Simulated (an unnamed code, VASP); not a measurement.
## One calculation of PdPt2, two programs

File INCAR:

```
SYSTEM = PdPt2
PREC = Accurate ; ENCUT = 600
EDIFF = 1E-6 ; ISMEAR = 0
SIGMA = 0.1 ; LREAL = .False.
LASPH = .True. ; NELM = 60
ALGO = Normal ; ISIF = 3
LWAVE = .False. ; LCHARG = .False.
GGA = PE ; IBRION = 2
NSW = 90 ; EDIFFG = -0.04
```

The input KPOINTS:

```
regular mesh
0
Gamma
  4 4 4
  0 0 0
```

The input POSCAR:

```
PdPt2
1.0
    0.0000000000      3.6106188000      3.6106188000
    3.6106188000      0.0000000000      3.6106188000
    3.6106188000      3.6106188000      0.0000000000
Pd Pt
2 4
Direct
    0.5000000000      0.5000000000      0.5000000000
    0.7500000000      0.7500000000      0.7500000000
    0.6250000000      0.1250000000      0.1250000000
    0.1250000000      0.1250000000      0.1250000000
    0.1250000000      0.1250000000      0.6250000000
    0.1250000000      0.6250000000      0.1250000000
```

Input for the unnamed code:

```yaml
crystal:
  lattice:
    - [0.0, 3.6106188, 3.6106188]
    - [3.6106188, 0.0, 3.6106188]
    - [3.6106188, 3.6106188, 0.0]
  atoms:
    - { symbol: Pd, position: [0.5, 0.5, 0.5] }
    - { symbol: Pd, position: [0.75, 0.75, 0.75] }
    - { symbol: Pt, position: [0.625, 0.125, 0.125] }
    - { symbol: Pt, position: [0.125, 0.125, 0.125] }
    - { symbol: Pt, position: [0.125, 0.125, 0.625] }
    - { symbol: Pt, position: [0.125, 0.625, 0.125] }
basis:
  ecutwfc: 420
kpoints:
  mp_grid: { grid: [4, 4, 4] }
hamiltonian:
  xc: pbe
scf:
  occupations: { method: gaussian, width: 0.1 }
  lower_state_search: "off"
output:
  forces: true
  stress: true
  eigenvalues: true
relax:
  adjacent_minimum: "off"
  f_tol: 0.04
  max_steps: 70
  cell: { stress_tol: 0.4 }
```

Change from the starting cell: species swapped into the YPt2 type (Fd-3m, No. 227).

Alike in both runs: task relaxation of cell and atoms; functional PBE; k mesh 4 × 4 × 4; occupations gaussian, width 0.1 eV; no spin polarisation.

|  | VASP | unnamed code |
| --- | --- | --- |
| version | VASP 6.6.1 | unnamed code |
| potentials or method | VASP PAW PBE potentials, release 64 (Pd, Pt) | scalar-relativistic, plane waves, PAW |
| plane-wave cutoff (eV) | 600 | 420 |
| valence electrons in the cell | 60 | 108 |

```csv
,VASP,unnamed code,unnamed code less VASP
"gap on the k mesh at the Fermi level, each at its own relaxed structure (eV)",none,none,-
relaxed volume (Å³/atom),16.83,16.83,-0.003
relaxed cell length with the largest relative difference (Å),5.227,5.227,-0.0004
energy change over the relaxation (meV/atom),-53,-55,-2.7
```

A gap of «none» marks a metal or a gap that the smearing closes. The two sets of potentials don't hold the same shells in valence.

Caveats: the k mesh is coarse (spacing up to 0.38 Å⁻¹), so the values aren't converged. Spin-orbit coupling is left out, which matters for the levels of Pt.

Cost of the runs:

- unnamed code: 31 s of wall time on 1 thread of an AMD EPYC (Zen 3), started by `dft run input.yaml --threads 1 --pin off --max-ram 2560MiB --backend cpu --events-out ev --progress --plain --runs-dir out`.

Each time is that of a single run on a shared host, so it is rough. The unnamed code's time covers its whole relaxation, of 5 steps. The unnamed code was a development build. These times show the scale of the cost.
